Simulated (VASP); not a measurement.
An input for the unnamed code (written as the equivalent of a VASP run, and not itself run):

Unnamed-code input:
```yaml
crystal:
  lattice:
    - [0.0000000, 3.5382369, 3.5382369]
    - [3.5382369, 0.0000000, 3.5382369]
    - [3.5382369, 3.5382369, 0.0000000]
  atoms:
    - { symbol: Cs, position: [0.0000000, 0.0000000, 0.0000000] }
    - { symbol: Cl, position: [0.5000000, 0.5000000, 0.5000000] }
kpoints:
  mp_grid: { grid: [6, 6, 6] }
hamiltonian:
  xc: pbe
  pseudopotentials: { kind: paw }
scf:
  occupations: { method: gaussian, width: 0.05 }
  max_iter: 100
output: { forces: true, stress: true, eigenvalues: true }
```

Q: Write the VASP files for the same calculation (PBE).

A: One answer among several that fit: 
### INCAR
```
SYSTEM = CsCl
PREC = Accurate
ENCUT = 400
EDIFF = 1E-6
NELM = 100
ALGO = Normal
LREAL = .FALSE.
LASPH = .TRUE.
ISMEAR = 0
SIGMA = 0.05
GGA = PE
LMAXMIX = 4
LWAVE = .FALSE.
LCHARG = .TRUE.
```

### POSCAR
```
CsCl
1
    0.0000000000     3.5382368603     3.5382368603
    3.5382368603     0.0000000000     3.5382368603
    3.5382368603     3.5382368603     0.0000000000
Cs Cl
1 1
Direct
  0.0000000000   0.0000000000   0.0000000000
  0.5000000000   0.5000000000   0.5000000000
```

**KPOINTS**
```
Automatic mesh
0
gamma
 6 6 6
```

POTCAR, in this order: Cs_sv Cl (PBE.64 set). Program: vasp_std.

What does not carry over: each code has its own PAW files, so the cut-off isn't converted (ENCUT is set for VASP's; basis.ecutwfc is left out, and the unnamed code then takes the one that its files recommend); the unnamed code stops its SCF on the density residual and VASP on the energy change (EDIFF).

The structure comes from a computed database's CsCl entry (Fm-3m); how it stands against other phases isn't given here. It was relaxed first.
